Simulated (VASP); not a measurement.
OSZICAR of a VASP run on Li2Se (antifluorite):

### OSZICAR
```
       N       E                     dE             d eps       ncg     rms          rms(c)
DAV:   1     0.400525474378E+02    0.40053E+02   -0.61889E+03   320   0.129E+03
DAV:   2    -0.506930745308E+01   -0.45122E+02   -0.42503E+02   372   0.196E+02
DAV:   3    -0.114258621412E+02   -0.63566E+01   -0.63412E+01   578   0.554E+01
DAV:   4    -0.117269467465E+02   -0.30108E+00   -0.30069E+00   468   0.139E+01
DAV:   5    -0.117326975759E+02   -0.57508E-02   -0.57505E-02   508   0.175E+00    0.273E+00
DAV:   6    -0.115346675404E+02    0.19803E+00   -0.35153E-01   352   0.255E+00    0.165E+00
DAV:   7    -0.115106674266E+02    0.24000E-01   -0.15614E-01   450   0.186E+00    0.682E-01
DAV:   8    -0.115143307552E+02   -0.36633E-02   -0.18276E-02   416   0.100E+00    0.187E-01
DAV:   9    -0.115143041376E+02    0.26618E-04   -0.15637E-03   436   0.218E-01    0.995E-02
DAV:  10    -0.115144990425E+02   -0.19490E-03   -0.31236E-04   360   0.123E-01    0.375E-02
DAV:  11    -0.115144998091E+02   -0.76655E-06   -0.16492E-05   424   0.341E-02    0.144E-02
DAV:  12    -0.115145026585E+02   -0.28494E-05   -0.61732E-06   356   0.161E-02    0.414E-03
DAV:  13    -0.115145023438E+02    0.31462E-06   -0.46620E-07   424   0.609E-03    0.131E-03
DAV:  14    -0.115145021962E+02    0.14762E-06   -0.25649E-08   238   0.173E-03    0.404E-04
DAV:  15    -0.115145022254E+02   -0.29158E-07   -0.11855E-08   192   0.971E-04
   1 F= -.11514502E+02 E0= -.11514502E+02  d E =-.514780E-14
```

Problem. Which electronic solver shows in the log?

Solution. It is blocked Davidson (ALGO = Normal, or the opening steps of other solvers). The INCAR had ALGO = Normal.

Problem. Can the final energy be trusted as converged?

Solution. The run converged. It stopped with EDIFF = 1E-7, NELM = 100 (PBEsol GGA, plane waves, VASP's PBE PAW potentials (set 64)).

The compound is Li2Se in the antifluorite structure. This cell was strained or had an atom moved on purpose.
